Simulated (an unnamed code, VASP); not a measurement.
YMgF3 in VASP and in the unnamed code

```
Y Mg F
1.0
     4.51334    0.00000    0.00000
     0.00000    4.51334    0.00000
     0.00000    0.00000    4.51334
Y Mg F
1 1 3
Cartesian
  2.2567 2.2567 2.2567
  0.0000 0.0000 0.0000
  2.2567 2.2567 0.0000
  2.2567 0.0000 2.2567
  0.0000 2.2567 2.2567
```

Change from the starting cell: species swapped into the RbBiO3 type (Pm-3m, No. 221).

Alike in both runs: functional PBE; k mesh 6 × 6 × 6; occupations gaussian, width 0.02 eV; no spin polarisation.

The unnamed code relaxed the structure, and its values are those at the end. VASP's run is a single point on that final structure, the one shown.

|  | VASP | unnamed code |
| --- | --- | --- |
| version | VASP 6.6.1 | unnamed code |
| potentials or method | VASP PAW PBE potentials, release 64 (Y_sv, Mg, F) | scalar-relativistic, plane waves, PAW |
| plane-wave cutoff (eV) | 520 | 420 |
| valence electrons in the cell | 34 | 42 |

```csv
,VASP,unnamed code,unnamed code less VASP
gap on the k mesh at the Fermi level (eV),0.82,0.83,+0.013
least direct gap on the mesh (eV),1.47,1.49,+0.013
pressure (GPa),-0.2,0.0,+0.18
```

The two sets of potentials don't hold the same shells in valence.

A k mesh can miss the band edges.

Cost of the runs:

|  | VASP | unnamed code |
| --- | --- | --- |
| wall time | not given | 8.1 s |
| run on | 1 core | 1 thread |
| processor | Intel Xeon 6975P-C (Granite Rapids) | Arm Neoverse V1 |
| launch command | `mpirun -np 1 vasp_std > vasp.out` | `dft run input.yaml --threads 1 --pin off --max-ram 2048MiB --backend cpu --events-out ev --progress --plain --runs-dir out` |

Each run was timed once on a host shared with other jobs, which can slow it. The unnamed code's time covers its whole relaxation, of 2 steps. The unnamed code was a development build.
